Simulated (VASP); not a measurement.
**A slab model of Hf(0001)**

How does Hf(0001) behave as a surface?

Program: VASP 6.6.1. Level of theory: PBE; plane waves and PAW (Hf). Results are calculated unless marked as measured.

## 1. Set-up

The cell holds 7 atoms: 7 Hf. Its edges and angles: a = 3.200 Å, b = 3.200 Å, c = 33.187 Å, α = 90.0°, β = 90.0°, γ = 60.0°. Vacuum lies along c.

Structure file:

```
Hf
1.0
     3.20000    0.00000    0.00000
     1.60000    2.77128    0.00000
     0.00000    0.00000   33.18720
Hf
7
Direct
  0.00000 0.00000 0.27119
  0.66667 0.66667 0.34746
  0.00000 0.00000 0.42373
  0.66667 0.66667 0.50000
  0.00000 0.00000 0.57627
  0.66667 0.66667 0.65254
  0.00000 0.00000 0.72881
```

## 2. Vacuum level and density of states

A static run writes the electrostatic potential without exchange and correlation (LVHAR), which is flat in the vacuum and gives the level to count from. The dipole correction cancels the field that unlike faces would set up across the vacuum.

Contents of INCAR:

```
SYSTEM = Hf
PREC = Normal
ENCUT = 300
EDIFF = 1E-06
NELM = 120
ISMEAR = -1
SIGMA = 0.1
LREAL = .FALSE.
ALGO = Fast
GGA = PE
NBANDS = 32
LORBIT = 11
LWAVE = .FALSE.
LCHARG = .TRUE.
IDIPOL = 3
LDIPOL = .TRUE.
DIPOL = 0.5 0.5 0.5
LVHAR = .TRUE.
LVACPOTAV = .TRUE.
LELF = .TRUE.
NEDOS = 1500
```

Contents of POSCAR:

```
Hf
1.0
    3.2000000000      0.0000000000      0.0000000000
    1.6000000000      2.7712812921      0.0000000000
    0.0000000000      0.0000000000     33.1872000000
Hf
7
Direct
    0.0000000000      0.0000000000      0.2711888921
    0.6666666667      0.6666666667      0.3474592614
    0.0000000000      0.0000000000      0.4237296307
    0.6666666667      0.6666666667      0.5000000000
    0.0000000000      0.0000000000      0.5762703693
    0.6666666667      0.6666666667      0.6525407386
    0.0000000000      0.0000000000      0.7288111079
```

Contents of KPOINTS:

```
Automatic mesh
0
Gamma
15 15 1
0 0 0
```

Potentials, in the order of the species: Hf (PBE family, release 64).

Started as:

```console
$ mpirun -np 2 vasp_std
```

Output:

```text
[banner, memory and clock lines left out]
running    2 mpi-ranks, on    1 nodes
 distrk:  each k-point on    2 cores,    1 groups
 distr:  one band on    1 cores,    2 groups

 POSCAR found type information on POSCAR Hf
 POSCAR found :  1 types and       7 ions
 LDA part: xc-table for (Slater+PW92), standard interpolation
 POSCAR, INCAR and KPOINTS ok, starting setup
 FFT: planning ... GRIDC
 FFT: planning ... GRID_SOFT
 FFT: planning ... GRID
 WAVECAR not read
 entering main loop
       N       E                     dE             d eps       ncg     rms          rms(c)
DAV:   1     0.220681782900E+02    0.22068E+02   -0.64691E+03  1728   0.419E+02
DAV:   2    -0.638788414761E+02   -0.85947E+02   -0.77472E+02  2480   0.936E+01
DAV:   3    -0.721521005006E+02   -0.82733E+01   -0.78104E+01  2248   0.267E+01
DAV:   4    -0.725807711945E+02   -0.42867E+00   -0.42394E+00  2760   0.605E+00
DAV:   5    -0.725965227864E+02   -0.15752E-01   -0.15737E-01  2736   0.109E+00    0.238E+01
RMM:   6    -0.115359747336E+03   -0.42763E+02   -0.48327E+01  2687   0.127E+01    0.213E+01
RMM:   7    -0.932811456480E+02    0.22079E+02   -0.18671E+01  2173   0.932E+00    0.194E+01
RMM:   8    -0.731618365332E+02    0.20119E+02   -0.77427E+00  2199   0.667E+00    0.107E+01
RMM:   9    -0.682950557697E+02    0.48668E+01   -0.16409E+00  2057   0.341E+00    0.550E+00
RMM:  10    -0.680987849027E+02    0.19627E+00   -0.44056E-01  2397   0.178E+00    0.380E+00
RMM:  11    -0.679173403506E+02    0.18144E+00   -0.19536E-01  2423   0.119E+00    0.272E+00
RMM:  12    -0.677626006563E+02    0.15474E+00   -0.33411E-01  2243   0.163E+00    0.445E-01
RMM:  13    -0.677650924481E+02   -0.24918E-02   -0.78992E-02  2657   0.711E-01    0.278E-01
RMM:  14    -0.677668348249E+02   -0.17424E-02   -0.80802E-03  2485   0.230E-01    0.213E-01
RMM:  15    -0.677654210693E+02    0.14138E-02   -0.48730E-03  2240   0.200E-01    0.133E-01
RMM:  16    -0.677656087775E+02   -0.18771E-03   -0.22431E-03  2655   0.108E-01    0.132E-01
RMM:  17    -0.677654969287E+02    0.11185E-03   -0.34916E-04  2369   0.481E-02    0.705E-02
RMM:  18    -0.677654808536E+02    0.16075E-04   -0.32649E-04  2139   0.542E-02    0.278E-02
RMM:  19    -0.677654783597E+02    0.24939E-05   -0.54903E-05  2401   0.208E-02    0.852E-03
RMM:  20    -0.677655565318E+02   -0.78172E-04   -0.28486E-05  2387   0.130E-02    0.865E-03
RMM:  21    -0.677655773940E+02   -0.20862E-04   -0.11779E-05  2384   0.696E-03    0.619E-03
RMM:  22    -0.677656039562E+02   -0.26562E-04   -0.83880E-06  2241   0.643E-03    0.318E-03
RMM:  23    -0.677656047607E+02   -0.80449E-06   -0.12765E-06  1615   0.286E-03
|                                                                             |
|           W    W    AA    RRRRR   N    N  II  N    N   GGGG   !!!           |
|           W    W   A  A   R    R  NN   N  II  NN   N  G    G  !!!           |
|           W    W  A    A  R    R  N N  N  II  N N  N  G       !!!           |
|           W WW W  AAAAAA  RRRRR   N  N N  II  N  N N  G  GGG   !            |
|           WW  WW  A    A  R   R   N   NN  II  N   NN  G    G                |
|           W    W  A    A  R    R  N    N  II  N    N   GGGG   !!!           |
|                                                                             |
|     Did not find any points to average over, which means that no vacuum     |
|     field-free region was found. Please increase the size of  your cell     |
|     in the dimension of the dipole correction to obtain accurate            |
|     workfunction values.                                                    |
|                                                                             |

   1 F= -.67765605E+02 E0= -.67620797E+02  d E =-.289616E+00
```

Run time: 67 s. Hardware: 2 MPI ranks of AMD EPYC 7R43, shared host; peak memory 0.29 GiB; 2.2 min of CPU time.

Lines that name or quote the potential files are left out of all logs, and their timing lines are given in words.

From OUTCAR (step 2):

```text
ion  position               nearest neighbor table
   1  0.000  0.000  0.271-   2 3.13   2 3.13   2 3.13
   2  0.667  0.667  0.347-   1 3.13   3 3.13   1 3.13   3 3.13   1 3.13   3 3.13
   3  0.000  0.000  0.424-   4 3.13   2 3.13   4 3.13   2 3.13   4 3.13   2 3.13
   4  0.667  0.667  0.500-   3 3.13   5 3.13   3 3.13   5 3.13   3 3.13   5 3.13
   5  0.000  0.000  0.576-   4 3.13   6 3.13   4 3.13   6 3.13   4 3.13   6 3.13
   6  0.667  0.667  0.653-   7 3.13   5 3.13   7 3.13   5 3.13   7 3.13   5 3.13
   7  0.000  0.000  0.729-   6 3.13   6 3.13   6 3.13

  LATTYP: Found a hexagonal cell.
 ALAT       =     3.2000000000
 C/A-ratio  =    10.3710000000

 Subroutine GETGRP returns: Found 12 space group operations
 (whereof 12 operations were pure point group operations)

The static configuration has the point symmetry D_3h.

 Found     27 irreducible k-points:

   k-points           NKPTS =     27   k-points in BZ     NKDIM =     27   number of bands    NBANDS=     32

   dimension x,y,z NGX =    14 NGY =   14 NGZ =  144
   dimension x,y,z NGXF=    28 NGYF=   28 NGZF=  288

   ENCUT  =  300.0 eV  22.05 Ry    4.70 a.u.   4.52  4.52 46.87*2*pi/ulx,y,z

   NELECT =      28.0000    total number of electrons

 k-points in reciprocal lattice and weights: Automatic mesh
   0.00000000  0.00000000  0.00000000       0.004
   0.06666667  0.00000000  0.00000000       0.027
   0.13333333  0.00000000  0.00000000       0.027
   0.20000000  0.00000000  0.00000000       0.027
   0.26666667  0.00000000  0.00000000       0.027
   0.33333333  0.00000000  0.00000000       0.027
   0.40000000 -0.00000000  0.00000000       0.027
   0.46666667 -0.00000000  0.00000000       0.027
   0.13333333  0.06666667  0.00000000       0.027
[...]
-0.40000000  0.26666667  0.00000000       0.053
  -0.33333333  0.33333333  0.00000000       0.009

 dipolmoment           0.000000      0.000000     -0.000000 electrons x Angstroem

 average (electrostatic) potential at core
       1 -40.7229       2 -40.2455       3 -40.2644       4 -40.3178       5 -40.2644
       6 -40.2455       7 -40.7229

 E-fermi :   0.8287

 k-point     1 :       0.0000    0.0000    0.0000
  band No.  band energies     occupation
    ...
      5      -3.7367      2.00000
      6      -3.1580      2.00000
      7      -2.8822      2.00000
      8       0.7241      1.48013
      9       0.7837      1.22158
     10       0.9961      0.31587
     11       1.1355      0.08887
     12       1.4129      0.00579
     13       1.4142      0.00571
     14       1.8761      0.00006
    ...

 k-point     2 :       0.0667    0.0000    0.0000
  band No.  band energies     occupation
    ...
      6      -3.0253      2.00000
      7      -2.7489      2.00000
      8       0.6618      1.68292
      9       0.7232      1.48341
     10       0.9024      0.64754
     11       1.0133      0.27266
     12       1.2545      0.02792
     13       1.3690      0.00897
     14       1.6723      0.00043
     15       1.7025      0.00032
    ...

 k-point     3 :       0.1333    0.0000    0.0000
  band No.  band energies     occupation
    ...
      8       0.4073      1.97087
      9       0.4097      1.97017
     10       0.7425      1.40606
     11       0.7485      1.38077
     12       0.9101      0.61399
     13       1.1565      0.07266
     14       1.3098      0.01616
     15       1.3192      0.01471
     16       1.4630      0.00351
     17       1.6810      0.00040
    ...

  Total       -3.1824870     -3.1824870     -3.4289306      0.0000000     -0.0000000     -0.0000000
  in kB      -17.3251108    -17.3251108    -18.6667228      0.0000000     -0.0000000     -0.0000000
  external PRESSURE =     -17.7723148 kB  Pullay stress =       0.0000000 kB

  energy-cutoff  :      300.00
  volume of cell :      294.31
      direct lattice vectors                 reciprocal lattice vectors
     3.200000000  0.000000000  0.000000000     0.312500000 -0.180421959  0.000000000
     1.600000000  2.771281292  0.000000000     0.000000000  0.360843918  0.000000000
     0.000000000  0.000000000 33.187200000     0.000000000  0.000000000  0.030132099

 POSITION                                       TOTAL-FORCE (eV/Angst)
 -----------------------------------------------------------------------------------
      0.00000      0.00000      9.00000         0.000000      0.000000      0.663622
      3.20000      1.84752     11.53120        -0.000000      0.000000     -0.733546
      0.00000      0.00000     14.06240         0.000000      0.000000      0.128056
      3.20000      1.84752     16.59360        -0.000000     -0.000000     -0.000000
      0.00000      0.00000     19.12480         0.000000      0.000000     -0.128056
      3.20000      1.84752     21.65600        -0.000000      0.000000      0.733546
      0.00000      0.00000     24.18720         0.000000     -0.000000     -0.663622
 -----------------------------------------------------------------------------------
    total drift:                                0.000000      0.000000      0.000000

  FREE ENERGIE OF THE ION-ELECTRON SYSTEM (eV)
  ---------------------------------------------------
  free  energy   TOTEN  =       -67.7656047607 eV

  energy  without entropy=      -67.4759892499  energy(sigma->0) =      -67.62079701

 vacuum level on the upper side and lower side of the slab         5.194         5.194

 total charge
# of ion       s       p       d       tot
------------------------------------------
    1        0.630   0.359   1.880   2.869
    2        0.609   0.485   1.981   3.074
    3        0.613   0.482   1.991   3.086
    4        0.613   0.477   1.990   3.080
    5        0.613   0.482   1.991   3.086
    6        0.609   0.485   1.981   3.074
    7        0.630   0.359   1.880   2.869
--------------------------------------------------
tot          4.318   3.128  13.692  21.139

[... 3 further parts left out ...]
```

The data set Hf keeps the semicore shell frozen, which is cheaper and a little less accurate.

This step gave:

```
electronic cycles                          : 23
electrons                                  : 28
free energy (TOTEN)                        : -67.7656 eV
energy at zero smearing                    : -67.6208 eV
Fermi energy                               : 0.8287 eV
metallic                                   : yes
DOS at the Fermi level                     : 8.769 states/eV/cell
dipole moment                              : 0, 0, 0 e·Å
vacuum levels                              : 5.194, 5.194 eV
work functions of the upper and lower face : 4.365, 4.365 eV
```

The density of states has structure finer than the step of the table below, so its rows give means over 0.5 eV, whole bins alone (the curve runs from -8.16 to 7.08 eV). Peaks (eV: height): total -0.87: 10.4, 1.09: 12.3; Hf s -3.46: 1.51; Hf p -0.81: 1.38, 1.06: 1.56; Hf d -0.87: 6.47, 1.09: 8.43.

Table of density of states by energy, zero at the Fermi level; means over each step; values in states/eV/cell:

```csv
energy (eV),total,Hf s,Hf p,Hf d
-7.5,0.0164,0.0107,9.5e-5,0
-7.0,0.213,0.137,0.00518,0
-6.5,0.487,0.302,0.0224,0.00244
-6.0,0.708,0.420,0.0491,0.0101
-5.5,0.947,0.531,0.0870,0.0275
-5.0,1.27,0.666,0.141,0.0687
-4.5,1.61,0.771,0.198,0.156
-4.0,2.43,1.01,0.296,0.431
-3.5,4.01,1.34,0.392,1.25
-3.0,4.72,1.24,0.439,1.86
-2.5,5.70,0.998,0.493,2.84
-2.0,5.43,0.503,0.487,3.18
-1.5,6.36,0.213,0.757,3.99
-1.0,10.1,0.272,1.31,6.34
-0.5,7.89,0.151,1.03,4.84
0.0,8.75,0.131,1.21,5.16
0.5,10.8,0.130,1.37,7.14
1.0,11.7,0.179,1.47,7.96
1.5,8.92,0.103,0.737,6.81
2.0,7.62,0.0536,0.383,6.13
2.5,6.30,0.0368,0.283,4.92
3.0,5.67,0.0540,0.298,4.26
3.5,4.82,0.0919,0.347,3.41
4.0,2.98,0.0474,0.155,2.35
4.5,2.93,0.0521,0.129,2.39
5.0,3.03,0.0682,0.126,2.50
5.5,1.93,0.0602,0.0816,1.59
6.0,0.531,0.00544,0.0348,0.443
6.5,0.0365,3.5e-4,0.00341,0.0287
```

The planar average of the electrostatic potential oscillates, so the rows of the table below give means over windows of 2.54 Å about each position, cut where the curve ends. Its maxima inside the range that stand out by 2 % of the span (Å: eV): 10.3: -0.363, 12.8: -0.632, 15.3: -0.675, 17.9: -0.675, 20.4: -0.632, 22.9: -0.363. Its minima: 9.0: -9.61, 11.5: -9.44, 14.1: -9.38, 16.6: -9.45, 19.1: -9.38, 21.7: -9.44, 24.2: -9.61.

Zero at the Fermi level. Planar average of the electrostatic potential against height; means over each step:

```csv
height (Å),planar average of the electrostatic potential (eV)
1.27,4.37
3.81,4.37
6.35,3.83
8.89,-5.11
11.43,-5.09
13.97,-5.15
16.51,-5.20
19.05,-5.15
21.59,-5.10
24.13,-5.20
26.67,3.59
29.21,4.36
31.75,4.37
```

Density of states in the PAW spheres, an atom over height of the layer and energy from the Fermi level.

Ten even steps from '_' (0.00 states/eV) to '@' (1.49 states/eV), each cell a mean:
```
@@**##%%##**@@
@@==++==++==@@
##==========##
**##########**
**##******##**
--==========--
----======----
--==========--
--==------==--
::----------::
::::------::::
......::......
..............
____......____
______________
______________
______________
______________
______________
______________
______________
______________
```
Columns: height of the layer (Å) from 9 to 24.2; rows upwards: energy from the Fermi level (eV) from -7.9 to 0.5.

Force by atom:

```csv
atom,x (eV/Å),y (eV/Å),z (eV/Å),size
Hf1,0.000,0.000,0.664,0.664
Hf2,0.000,0.000,-0.734,0.734
Hf3,0.000,0.000,0.128,0.128
Hf4,0.000,0.000,0.000,0.000
Hf5,0.000,0.000,-0.128,0.128
Hf6,0.000,0.000,0.734,0.734
Hf7,0.000,0.000,-0.664,0.664
```

Electrostatic potential energy in the ca plane at fractional y = 0.000, with atoms of Hf within 0.2 Å of it. With pseudopotentials it is smooth inside the atoms' cores, unlike the true potential.

Ten even steps from '0' (-27 eV) to '9' (5 eV), each cell a mean:
```
52001378988987520014789889974100146899999999
64223578877888642235788778886422357999999999
87656788655678876667886556788765678999999999
88888887644578888888875445789888889999999999
88777887654578887778876545788877789999999999
75445688766788754457887667887544578999999999
53102478888887531024788888875200247899999999
41000368999987410003689999974100036899999999
```
Columns run along c (16.0 Å, from fractional 0.40 to 0.88 of the cell; values clipped at the 3rd and 97th percentile), rows up along a (3.2 Å). Atoms in or near the plane, at fractional coordinates: Hf at (0.42, 0.00), Hf at (0.58, 0.00), Hf at (0.73, 0.00).

ELF in the ca plane at fractional y = 0.000, with atoms of Hf within 0.2 Å of it. It is the smooth field of the valence electrons, not physical close to the nuclei.

Ten even steps from '0' (0.00) to '9' (0.80), each cell a mean:
```
10000258888874100002588899851000000110000000
10000246555554100012565456652100112221000000
43223453212245422234532122454322344432100000
65445653111136654466531001356544566542100000
54334553111235543345531112355433456542100000
21111345433454211113553334553111123321000000
10000257777774100002577778751000001111000000
10000258999985100002589999951000000110000000
```
Columns run along c (16.0 Å, from fractional 0.40 to 0.88 of the cell), rows up along a (3.2 Å). Atoms in or near the plane, at fractional coordinates: Hf at (0.42, 0.00), Hf at (0.58, 0.00), Hf at (0.73, 0.00).

Valence density in the ca plane at fractional y = 0.000, with atoms of Hf within 0.2 Å of it. It is the smooth field of the valence electrons, not physical close to the nuclei.

Ten even steps from '0' (0.00 e/Å³) to '9' (0.27 e/Å³), each cell a mean:
```
77667877777777776677767777777557952100000000
66787666677666667776666676666778742100000000
56666555666655566666556666666676542100000000
66666655677655566666556776556666532100000000
66666555667655566666556666556666532100000000
66776666666666667766666666666777642100000000
67777766777766677777666777767667852100000000
88677877777777886678777777777448962100000000
```
Columns run along c (16.0 Å, from fractional 0.40 to 0.88 of the cell), rows up along a (3.2 Å). Atoms in or near the plane, at fractional coordinates: Hf at (0.42, 0.00), Hf at (0.58, 0.00), Hf at (0.73, 0.00).

The map of layer states is cut here 0.5 eV above the Fermi level, so it leaves out the states above that.

The vacuum level lies 4.37 eV above the Fermi level at the upper face; both faces agree, as the slab has next to no dipole.

The program found no field-free point at its default tolerance, but its printed level agrees with the flat part of the planar average.

On this mesh the fine structure of the density of states is sampling noise, and high empty states may be cut by the number of bands.

## 3. Putting the energies together

This step: slab, PBE; plane waves and PAW (VASP 6.6.1).

No new run; the numbers come from the runs before.

## 4. Outcome

```json
{
  "work function of the clean slab": "4.37 eV"
}
```

What this shows: The work function is 4.37 eV at both faces. Spin-orbit coupling is left out, which matters for the heavy elements here. No atom was relaxed. The cell in the plane was kept as given and was not relaxed here.

[Lines on the potential files, build, host, timing and source positions are cut from VASP's logs without a mark.]

[Logs are printed without paths, hosts, clocks, repeated set-up lines and the standing remarks that a program may print on its own settings, such as how far it seeks lower states.]

[Hosts, paths, dates, database ids (printed as entryN), source tags and the programs' standing remarks are cut or masked in the printed files.]

[Runs that stopped without an error message from VASP are left out.]

[In band tables of VASP the shares of atoms and orbitals are scaled to a sum of 1 inside the atoms' spheres.]
